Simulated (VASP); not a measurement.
VASP runs on Rb (bcc) share one base input (PBE GGA, plane waves, VASP's PBE PAW potentials (set 64)) and change the settings named in each case.

### POSCAR
```
Rb
2.8250
 -1.0000000000   1.0000000000   1.0000000000
  1.0000000000  -1.0000000000   1.0000000000
  1.0000000000   1.0000000000  -1.0000000000
Rb
1
direct
  0.0000000000   0.0000000000   0.0000000000
```

KPOINTS:
```
Automatic mesh
0
Gamma
8 8 8
0 0 0
```

INCAR:
```
# general
SYSTEM =Rb
PREC   =Accurate
ENCUT  =550
LREAL  =.False.
LASPH  =.True.

# electronic loop
EDIFF  =1E-7
NELM   =100
ALGO   =Normal
LMAXMIX=4

# smearing
ISMEAR =1
SIGMA  =0.1

# functional
GGA    =PE

# ions
ISIF   =2

# output
LWAVE  =.False.
LCHARG =.False.
```

POTCAR, in this order: Rb_sv (PBE.64 set). Program: vasp_std.

| change | electronic steps |
|---|---|
| base run | 11 |
| NBANDS = 6, NEDOS = 601 | 11 |
| NBANDS = 7, NEDOS = 601 | 11 |
| NBANDS = 9, NEDOS = 601 | 11 |
| NBANDS = 13, NEDOS = 601 | 11 |
| NBANDS = 21, NEDOS = 601 | 11 |
| NBANDS = 37, NEDOS = 601 | 11 |
| NBANDS = 69, NEDOS = 601 | 11 |
| NBANDS = 133, NEDOS = 601 | 11 |

The compound is Rb in the bcc structure. The cell was not relaxed at this level.
